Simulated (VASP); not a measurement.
# MgBe18 in VASP: a series of runs

MgBe18 is run at these levels: PBE; tasks: single point.

All numbers are computed with VASP 6.6.1; they aren't measurements. Logs are shortened: lines on timing, memory, paths and dates and some standing lists are left out, and cuts for length are marked.

## (1) The cell of the first run

The cell holds a slab with vacuum, 19 atoms: a = 4.580 Å, b = 6.870 Å, c = 16.588 Å, α = 90.00°, β = 90.00°, γ = 60.00°.

## (2) Single point, PBE

Contents of INCAR:

```
SYSTEM = MgBe18
  ALGO = Normal
  EDIFF = 1E-7
  ENCUT = 520
  GGA = PE
  ISIF = 2
  ISMEAR = 0
  LASPH = .TRUE.
  LCHARG = .FALSE.
  LREAL = Auto
  LWAVE = .FALSE.
  NBANDS = 34
  NELM = 100
  PREC = Accurate
  SIGMA = 0.1
```

Contents of KPOINTS:

```
k-points
0
G
  4 3 1
  0 0 0
```

Contents of POSCAR:

```
MgBe18
1.0
    4.5800000000      0.0000000000      0.0000000000
    3.4350000000      5.9495950000      0.0000000000
    0.0000000000      0.0000000000     16.5884300000
Be Mg
18 1
Direct
    0.0000000000      0.0000000000      0.0602830000
    0.5000000000      0.0000000000      0.0602830000
    0.0000000000      0.3333333000      0.0602830000
    0.5000000000      0.3333333000      0.0602830000
    0.0000000000      0.6666667000      0.0602830000
    0.5000000000      0.6666667000      0.0602830000
   -0.1674306446      0.2267420530      0.1701542655
    0.3331775803      0.2180047672      0.1702821137
   -0.1615425612      0.5524337726      0.1716930522
    0.3266737090      0.5631768507      0.1697886449
   -0.1705220203      0.8878935431      0.1688996615
    0.3396477430      0.8876135826      0.1694704397
    0.0069720976     -0.0083834468      0.2734019786
    0.4969980197     -0.0039697572      0.2782572070
   -0.0021572357      0.3309786213      0.2840312540
    0.4834279830      0.3433406335      0.2730787329
   -0.0072205246      0.6695744629      0.2823988258
    0.5000528854      0.6632779189      0.2812302686
    0.6925594979      0.1413986702      0.3996946640
```

Potentials or basis: VASP PAW PBE potentials, release 64 (Be, Mg).

Run with:

```
> cat potpaw_PBE.64/Be/POTCAR potpaw_PBE.64/Mg/POTCAR > POTCAR
> mpirun -np 1 vasp_std > vasp.out
```

OUTCAR:

```text
SYSTEM = MgBe18
   EDIFF = 1E-7
   ENCUT = 520
   GGA = PE
   ISIF = 2
   ISMEAR = 0
   LASPH = .TRUE.
   LREAL = Auto
   NELM = 100
   PREC = Accurate

 ion  position               nearest neighbor table
   1  0.000  0.000  0.060-  11 2.25  12 2.26   7 2.27   5 2.29   3 2.29   2 2.29   2 2.29   6 2.29
                             4 2.29
   2  0.500  0.000  0.060-  11 2.23  12 2.23   8 2.24   6 2.29   4 2.29   1 2.29   1 2.29   5 2.29
                             3 2.29
   3  0.000  0.333  0.060-   7 2.24   8 2.25   9 2.26   1 2.29   4 2.29   4 2.29   2 2.29   6 2.29
                             5 2.29
   4  0.500  0.333  0.060-   7 2.25   8 2.27  10 2.27   2 2.29   3 2.29   3 2.29   1 2.29   5 2.29
                             6 2.29
   5  0.000  0.667  0.060-  11 2.23  10 2.23   9 2.27   1 2.29   6 2.29   6 2.29   2 2.29   4 2.29
                             3 2.29
   6  0.500  0.667  0.060-  10 2.24  12 2.24   9 2.28   2 2.29   5 2.29   5 2.29   1 2.29   3 2.29
                             4 2.29
   7  0.833  0.227  0.170-  16 2.20  13 2.21   3 2.24   4 2.25   9 2.25   8 2.26   1 2.27  15 2.28
                            10 2.31   8 2.32  12 2.33  11 2.34
   8  0.333  0.218  0.170-  16 2.17  14 2.23   2 2.24   3 2.25  12 2.26   7 2.26   4 2.27  11 2.27
                             9 2.28  15 2.31   7 2.32  10 2.36
   9  0.838  0.552  0.172-   7 2.25  17 2.26  18 2.26   3 2.26   5 2.27  10 2.27   8 2.28  15 2.28
                             6 2.28  11 2.28  12 2.29  10 2.31
  10  0.327  0.563  0.170-  16 2.16   5 2.23   6 2.24  18 2.25  11 2.25  12 2.26   4 2.27   9 2.27
                            17 2.29   9 2.31   7 2.31   8 2.36
  11  0.829  0.888  0.169-  13 2.18   2 2.23   5 2.23  14 2.24  12 2.24   1 2.25  10 2.25   8 2.27
                             9 2.28  17 2.29   7 2.34  12 2.34
  12  0.340  0.888  0.169-  13 2.17  14 2.21   2 2.23   6 2.24  11 2.24   8 2.26   1 2.26  10 2.26
                            18 2.28   9 2.29   7 2.33  11 2.34
  13  0.007  0.992  0.273-  12 2.17  11 2.18   7 2.21  17 2.25  18 2.26  14 2.26  15 2.32  14 2.32
                            19 2.46
  14  0.497  0.996  0.278-  12 2.21   8 2.23  11 2.24  17 2.26  13 2.26  18 2.28  15 2.30  13 2.32
                            16 2.36  19 2.60
  15  0.998  0.331  0.284-  16 2.27   7 2.28  18 2.28   9 2.28  14 2.30   8 2.31  17 2.31  13 2.32
                            16 2.32
  16  0.483  0.343  0.273-  10 2.16   8 2.17   7 2.20  18 2.24  17 2.25  15 2.27  15 2.32  14 2.36
                            19 2.43
  17  0.993  0.670  0.282-  16 2.25  13 2.25   9 2.26  14 2.26  18 2.28  11 2.29  10 2.29  18 2.30
                            15 2.31
  18  0.500  0.663  0.281-  16 2.24  10 2.25   9 2.26  13 2.26  17 2.28  14 2.28  15 2.28  12 2.28
                            17 2.30
  19  0.693  0.141  0.400-  16 2.43  13 2.46  14 2.60

  LATTYP: Found a simple monoclinic cell.
 ALAT       =     4.5800000000
 B/A-ratio  =     3.6219279476
 C/A-ratio  =     1.3228757576
 COS(beta)  =    -0.1889822219

  Lattice vectors:

 A1 = (   4.5800000000,   0.0000000000,   0.0000000000)
 A2 = (   0.0000000000,   0.0000000000, -16.5884300000)
 A3 = (  -1.1450000000,   5.9495950000,   0.0000000000)

Analysis of symmetry for initial positions (statically):
=====================================================================
 Subroutine PRICEL returns:
 Original cell was already a primitive cell.

 Routine SETGRP: Setting up the symmetry group for a
 simple monoclinic supercell.

 Subroutine GETGRP returns: Found  1 space group operations
 (whereof  1 operations were pure point group operations)
 out of a pool of  4 trial point group operations.

The static configuration has the point symmetry C_1 .

Analysis of symmetry for dynamics (positions and initial velocities):
=====================================================================
 Subroutine PRICEL returns:
 Original cell was already a primitive cell.

 Routine SETGRP: Setting up the symmetry group for a
 simple monoclinic supercell.

 Subroutine GETGRP returns: Found  1 space group operations
 (whereof  1 operations were pure point group operations)
 out of a pool of  4 trial point group operations.

The dynamic configuration has the point symmetry C_1 .

 Subroutine INISYM returns: Found  1 space group operations
 (whereof  1 operations are pure point group operations),
 and found     1 'primitive' translations

----------------------------------------------------------------------------------------

                                     Primitive cell

  volume of cell :     452.0205

  direct lattice vectors                    reciprocal lattice vectors
     4.580000000  0.000000000  0.000000000     0.218340611 -0.126059001  0.000000000
     3.435000000  5.949595000  0.000000000     0.000000000  0.168078668  0.000000000
     0.000000000  0.000000000 16.588430000     0.000000000  0.000000000  0.060282980

  length of vectors
     4.580000000  6.870000412 16.588430000     0.252118016  0.168078668  0.060282980

  position of ions in fractional coordinates (direct lattice)
     0.000000000  0.000000000  0.060283000
     0.500000000  0.000000000  0.060283000
     0.000000000  0.333333300  0.060283000
     0.500000000  0.333333300  0.060283000
     0.000000000  0.666666700  0.060283000
     0.500000000  0.666666700  0.060283000
[... 11 lines left out ...]
     0.500052885  0.663277919  0.281230269
     0.692559498  0.141398670  0.399694664

  ion indices of the primitive-cell ions
   primitive index   ion index
                 1           1
                 2           2
                 3           3
                 4           4
                 5           5
                 6           6
[... 11 lines left out ...]
                18          18
                19          19

----------------------------------------------------------------------------------------

 KPOINTS: k-points

Automatic generation of k-mesh.
 Grid dimensions read from file:
 generate k-points for:    4    3    1

 Generating k-lattice:

  Cartesian coordinates                     Fractional coordinates (reciprocal lattice)
     0.054585153 -0.031514750  0.000000000     0.250000000  0.000000000  0.000000000
     0.000000000  0.056026223  0.000000000     0.000000000  0.333333333  0.000000000
     0.000000000  0.000000000  0.060282980     0.000000000  0.000000000  1.000000000

  Length of vectors
     0.063029504  0.056026223  0.060282980

  Shift w.r.t. Gamma in fractional coordinates (k-lattice)
     0.000000000  0.000000000  0.000000000

 Subroutine IBZKPT returns following result:
 ===========================================

 Found      7 irreducible k-points:

 Following reciprocal coordinates:
            Coordinates               Weight
  0.000000  0.000000  0.000000      1.000000
  0.250000  0.000000  0.000000      2.000000
  0.500000  0.000000  0.000000      1.000000
  0.000000  0.333333  0.000000      2.000000
  0.250000  0.333333  0.000000      2.000000
  0.500000  0.333333  0.000000      2.000000
 -0.250000  0.333333  0.000000      2.000000
   k-points           NKPTS =      7   k-points in BZ     NKDIM =      7   number of bands    NBANDS=     34
   number of dos      NEDOS =    301   number of ions     NIONS =     19
   total plane-waves  NPLWV = 244944
   dimension x,y,z NGX =    36 NGY =   54 NGZ =  126
   dimension x,y,z NGXF=    72 NGYF=  108 NGZF=  252
   ions per type =              18   1
   NGX,Y,Z   is equivalent  to a cutoff of  13.07, 13.07, 12.63 a.u.
   NGXF,Y,Z  is equivalent  to a cutoff of  26.13, 26.13, 25.25 a.u.
 SYSTEM =  MgBe18
   PREC   = accura    normal or accurate (medium, high low for compatibility)
   ISTART =      0    job   : 0-new  1-cont  2-samecut
   ICHARG =      2    charge: 1-file 2-atom 10-const
   ISPIN  =      1    spin polarized calculation?
   LNONCOLLINEAR =      F non collinear calculations
   LSORBIT =      F    spin-orbit coupling
   LASPH  =      T    aspherical Exc in radial PAW
   ENCUT  =  520.0 eV  38.22 Ry    6.18 a.u.   8.52 12.77 30.84*2*pi/ulx,y,z
   NELM   =    100;   NELMIN=  2; NELMDL= -5     # of ELM steps
   EDIFF  = 0.1E-06   stopping-criterion for ELM
   LREAL  =      T    real-space projection
   EDIFFG = 0.1E-05   stopping-criterion for IOM
   NSW    =      0    number of steps for IOM
   IBRION =     -1    ionic relax: 0-MD 1-quasi-New 2-CG
   NFREE  =      0    steps in history (QN), initial steepest desc. (CG)
   ISIF   =      2    stress and relaxation
   ISYM   =      2    0-nonsym 1-usesym 2-fastsym
   POTIM  = 0.5000    time-step for ionic-motion
   TEBEG  =    0.0;   TEEND  =   0.0 temperature during run
   PSTRESS=    0.0 pullay stress
   NELECT =      38.0000    total number of electrons
   NUPDOWN=      -1.0000    fix difference up-down
   EMIN   =  10.00;   EMAX   =-10.00  energy-range for DOS
   EFERMI =   0.00;   METHOD = LEGACY
   ISMEAR =     0;   SIGMA  =   0.10  broadening in eV -4-tet -1-fermi 0-gaus
   EFERMI_NEDOS =   21; number of points for ismear=-14 and -15
   IALGO  =     38    algorithm
   IMIX   =      4    mixing-type and parameters
     AMIX     =   0.40;   BMIX     =  1.00
     AMIX_MAG =   1.60;   BMIX_MAG =  1.00
  volume/ion in A,a.u.               =      23.79       160.55
  Fermi-wavevector in a.u.,A,eV,Ry     =   0.717161  1.355238  6.997746  0.514320
  Thomas-Fermi vector in A             =   1.805769
   LORBIT       =      0    0 simple, 1 ext, 2 COOP (PROOUT), +10 PAW based schemes
   GGA     = PE    functional components
   LHFCALC =     F    Hartree Fock is set to
   AEXX    =    0.0000 exact exchange contribution
   IVDW    =     0    specifies the selected vdW correction
   LEPSILON=     F    determine dielectric tensor
   LRPA    =     F    only Hartree local field effects (RPA)
 non-spin polarized calculation
 Gauss-broadening in eV      SIGMA  =   0.10
  energy-cutoff  :      520.00
  volume of cell :      452.02
 maximum number of plane-waves:     12191
 NGX is ok and might be reduce to    36
   NGX = 17   NGY = 25   NGZ = 61

 number of electron      38.0000000 magnetization

 Free energy of the ion-electron system (eV)
  ---------------------------------------------------
  ext. energy  EPLUGINS =         0.00000000
  ---------------------------------------------------
  free energy    TOTEN  =       -63.17297647 eV

  energy without entropy =      -63.14857691  energy(sigma->0) =      -63.16077669

 E-fermi :  -0.3202     XC(G=0):  -5.1861

 val. band max:       -0.4325175272   @ k =   0.5000   0.0000   0.0000
 cond. band min:      -0.2788557884   @ k =   0.5000   0.3333   0.0000
 fundamental gap:      0.1536617388
 Fermi energy:        -0.3202469302

 k-point     1 :       0.0000    0.0000    0.0000
  band No.  band energies     occupation
      1     -10.0000      2.00000
      2      -7.9111      2.00000
      3      -6.8585      2.00000
      4      -6.8425      2.00000
      5      -5.0878      2.00000
      6      -4.7219      2.00000
[... 23 lines left out ...]
     30       3.5908      0.00000
     31       3.7531      0.00000

 k-point     2 :       0.2500    0.0000    0.0000
  band No.  band energies     occupation
      1      -9.5540      2.00000
      2      -7.5847      2.00000
      3      -7.4456      2.00000
      4      -6.4190      2.00000
      5      -6.0396      2.00000
      6      -5.4886      2.00000
[... 162 lines left out ...]
 k-point     7 :      -0.2500    0.3333    0.0000
  band No.  band energies     occupation
      1      -8.9439      2.00000
      2      -8.7980      2.00000
      3      -6.8888      2.00000
      4      -6.8143      2.00000
      5      -6.6611      2.00000
      6      -5.2046      2.00000
[... 23 lines left out ...]
     30       3.7856      0.00000
     31       4.0579      0.00000
 [bands above 31 left out]

------------------------ aborting loop because EDIFF is reached ----------------------------------------

  FORCE on cell =-STRESS in cart. coord.  units (eV):
  Direction    XX          YY          ZZ          XY          YZ          ZX
  --------------------------------------------------------------------------------------
  -------------------------------------------------------------------------------------
  Total      -11.5417039    -13.0018129      0.0497901      1.5675800      0.0201885      0.0072136
  in kB      -40.9093278    -46.0846538      0.1764800      5.5562543      0.0715578      0.0255685
  external PRESSURE =     -28.9391672 kB  Pullay stress =       0.0000000 kB

 VOLUME and BASIS-vectors are now :
 -----------------------------------------------------------------------------
  energy-cutoff  :      520.00
  volume of cell :      452.02
      direct lattice vectors                 reciprocal lattice vectors
     4.580000000  0.000000000  0.000000000     0.218340611 -0.126059001  0.000000000
     3.435000000  5.949595000  0.000000000     0.000000000  0.168078668  0.000000000
     0.000000000  0.000000000 16.588430000     0.000000000  0.000000000  0.060282980

 POSITION                                       TOTAL-FORCE (eV/Angst)
 -----------------------------------------------------------------------------------
      0.00000      0.00000      1.00000        -0.022518      0.018883     -0.030675
      2.29000      0.00000      1.00000         0.016229      0.031101     -0.015572
      1.14500      1.98320      1.00000         0.054333     -0.031407      0.025706
      3.43500      1.98320      1.00000        -0.052934      0.036776     -0.015557
      2.29000      3.96640      1.00000        -0.015915     -0.002279     -0.012183
      4.58000      3.96640      1.00000         0.019750     -0.053715      0.011570
[... 11 lines left out ...]
      4.56860      3.94623      4.66517        -0.000535      0.000648      0.007932
      3.65763      0.84126      6.63031         0.001888      0.008621      0.004610
 -----------------------------------------------------------------------------------
    total drift:                                0.000366      0.000183     -0.001558

  FREE ENERGIE OF THE ION-ELECTRON SYSTEM (eV)
  ---------------------------------------------------
  free  energy   TOTEN  =       -63.1729764650 eV

  energy  without entropy=      -63.1485769088  energy(sigma->0) =      -63.16077669
```

Wall time 5.8 min (1 thread of Intel Xeon 8259CL, shared host); peak memory 0.53 GiB.

Results:

| Quantity | Value |
| --- | --- |
| Free energy | -63.1730 eV |
| Largest force | 0.068 eV/Å |
| Band gap on the k mesh | zero (bands 19 and 20 overlap by 0.71 eV) |

Forces on the atoms (eV/Å):
```
Be  -0.023  0.019 -0.031
Be   0.016  0.031 -0.016
Be   0.054 -0.031  0.026
Be  -0.053  0.037 -0.016
Be  -0.016 -0.002 -0.012
Be   0.020 -0.054  0.012
Be   0.002 -0.006  0.001
Be   0.000  0.002  0.001
Be  -0.003  0.000  0.000
Be   0.002  0.003 -0.002
Be   0.004  0.003 -0.001
Be  -0.005 -0.002 -0.003
Be   0.001  0.006  0.017
Be  -0.004 -0.003 -0.006
Be  -0.001  0.001 -0.003
Be   0.004 -0.011  0.015
Be   0.001 -0.001  0.005
Be  -0.001  0.001  0.008
Mg   0.002  0.009  0.005
```

Levels at points of the mesh, in eV from the Fermi level:
```tsv
k point	band 17	band 18	band 19	band 20	band 21	band 22
(0.00, 0.00, 0.00)	-1.22	-0.30	-0.25	-0.21	1.24	1.60
(0.50, 0.00, 0.00)	-0.44	-0.22	-0.11	0.12	0.64	0.71
```

Caveat: the k points lie up to 0.38 Å⁻¹ apart, too coarse for converged energies and pressures of a metal; there is no dipole correction, which matters where the two faces differ.

## (3) Single point, PBE

Contents of INCAR:

```
SYSTEM = MgBe18
ALGO = Normal
EDIFF = 1E-7
ENCUT = 520
GGA = PE
ISIF = 2
ISMEAR = 0
LASPH = .True.
LCHARG = .True.
LELF = .True.
LREAL = Auto
LVHAR = .True.
LWAVE = .False.
NBANDS = 34
NELM = 100
PREC = Accurate
SIGMA = 0.1
```

Contents of KPOINTS:

```
k-points
0
Gamma
  4 3 1
  0 0 0
```

Contents of POSCAR:

```
MgBe18
1.0
    4.5800000000      0.0000000000      0.0000000000
    3.4350000000      5.9495950000      0.0000000000
    0.0000000000      0.0000000000     16.5884300000
Be Mg
18 1
Direct
    0.0000000000      0.0000000000      0.0602829804
    0.5000000000      0.0000000000      0.0602829804
    0.0000000420      0.3333332773      0.0602829804
    0.5000000420      0.3333332773      0.0602829804
   -0.0000000420      0.6666667227      0.0602829804
    0.4999999580      0.6666667227      0.0602829804
   -0.1674305087      0.2267419883      0.1701542581
    0.3331776565      0.2180047549      0.1702821183
   -0.1615425517      0.5524337371      0.1716930415
    0.3266737159      0.5631768213      0.1697886418
   -0.1705221243      0.8878935457      0.1688996487
    0.3396477153      0.8876135266      0.1694704683
    0.0069720687     -0.0083834278      0.2734020037
    0.4969980038     -0.0039696820      0.2782571949
   -0.0021573599      0.3309786633      0.2840312796
    0.4834278952      0.3433406812      0.2730787061
   -0.0072206007      0.6695744836      0.2823988165
    0.5000529133      0.6632779206      0.2812302912
    0.6925594901      0.1413987002      0.3996946667
```

Potentials or basis: VASP PAW PBE potentials, release 64 (Be, Mg).

Run with:

```
> cat potpaw_PBE.64/Be/POTCAR potpaw_PBE.64/Mg/POTCAR > POTCAR
> mpirun -np 1 vasp_std > vasp.out
```

Wall time 5.6 min (1 thread of Intel Xeon 8259CL, shared host); peak memory 0.53 GiB.

Results (log left out):

```
Free energy            : -63.1730 eV
Largest force          : 0.068 eV/Å
Band gap on the k mesh : zero (bands 19 and 20 overlap by 0.71 eV)
```

Forces on the atoms (eV/Å):
```
Be  -0.023  0.019 -0.031
Be   0.016  0.031 -0.016
Be   0.054 -0.031  0.026
Be  -0.053  0.037 -0.016
Be  -0.016 -0.002 -0.012
Be   0.020 -0.054  0.012
Be   0.002 -0.006  0.001
Be   0.000  0.002  0.001
Be  -0.003  0.000  0.000
Be   0.002  0.003 -0.002
Be   0.004  0.003 -0.001
Be  -0.005 -0.002 -0.003
Be   0.001  0.006  0.017
Be  -0.004 -0.003 -0.006
Be  -0.001  0.001 -0.003
Be   0.004 -0.011  0.015
Be   0.001 -0.001  0.005
Be  -0.001  0.001  0.008
Mg   0.002  0.009  0.005
```

Levels at points of the mesh, in eV from the Fermi level:
| k point | band 16 | band 17 | band 18 | band 19 | band 20 | band 21 | band 22 | band 23 |
| --- | --- | --- | --- | --- | --- | --- | --- | --- |
| (0.00, 0.00, 0.00) | -1.39 | -1.22 | -0.30 | -0.25 | -0.21 | 1.24 | 1.60 | 2.45 |
| (0.50, 0.00, 0.00) | -0.68 | -0.44 | -0.22 | -0.11 | 0.12 | 0.64 | 0.71 | 1.30 |

Caveat: the k points lie up to 0.38 Å⁻¹ apart, too coarse for converged energies and pressures of a metal; there is no dipole correction, which matters where the two faces differ.

(Part 1 of 2 ends here.)

The gap in the log of VASP goes by the Fermi energy; the results here count the filled bands.